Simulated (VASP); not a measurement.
**PrBe3Si: single point with PBE**

PrBe3Si:

```xyz
5
Lattice="3.3852 -2.9527 0.1412 3.3852 2.9527 0.1412 -0.1549 0.0000 3.7617" Properties=species:S:1:pos:R:3 pbc="T T T"
Pr    7.0238    0.0000    0.2585
Be    2.2988    1.0053    1.9457
Be    2.2988   -1.0053    1.9457
Be    2.9580    0.0000    3.8562
Si    4.4193    0.0000    2.0317
```

The cell was generated, and may not be a known phase.

```
Program                : VASP 6.6.1
Task                   : single point
Functional             : PBE
Potentials or basis    : VASP PAW PBE potentials, release 64 (Pr_3, Be, Si), 4f in core
Cutoff                 : 600 eV
k mesh                 : 4 × 4 × 4
Occupations            : gaussian, width 0.2 eV
Spin                   : no spin polarisation
Dipole correction      : no
Further INCAR settings : ALGO = Normal; EDIFF = 1e-06; NBANDS = 18
```

| Quantity | Value |
| --- | --- |
| Pressure | 0.1 GPa |
| Largest force | 0.020 eV/Å |
| Band gap on the k mesh | zero (an odd number of electrons rules out a gap without spin polarisation) |

Forces on the atoms (eV/Å):
```
Pr  -0.008  0.000 -0.002
Be  -0.006  0.006 -0.004
Be  -0.006 -0.006 -0.004
Be   0.002  0.000  0.002
Si   0.018  0.000  0.008
```

Stress tensor (GPa, compression positive):
```
 0.21  0.00 -0.04
 0.00  0.12  0.00
-0.04  0.00  0.03
```

Levels at points of the mesh, in eV from the Fermi level:
```csv
k point,band 9,band 10,band 11,band 12,band 13,band 14
"(0.00, 0.00, 0.00)",-1.66,-1.62,-0.33,1.68,2.57,3.14
"(0.50, 0.00, 0.00)",-1.64,-0.70,0.77,2.31,2.48,3.21
"(0.50, 0.50, 0.00)",-0.92,0.19,1.35,1.55,1.75,2.74
"(0.00, 0.00, 0.50)",-1.11,-0.76,-0.49,-0.15,2.11,2.47
"(0.50, 0.00, 0.50)",-2.76,-1.30,-0.69,0.53,3.40,3.54
"(0.50, 0.50, 0.50)",-1.89,-0.62,-0.36,3.01,4.12,4.24
```

It took 27 s on 1 thread of Intel(R) Xeon(R) Platinum 8488C (Sapphire Rapids), with other jobs on the host, peak memory 0.22 GiB.

Caveat: the k points lie up to 0.42 Å⁻¹ apart, too coarse for converged energies and pressures of a metal; spin-orbit coupling is left out, which moves the levels of the heavy elements; the 4f electrons are frozen in the core, so they carry no moment and show no levels. Spin polarisation is off, so any magnetic state and its effect on volume and gap are missing.
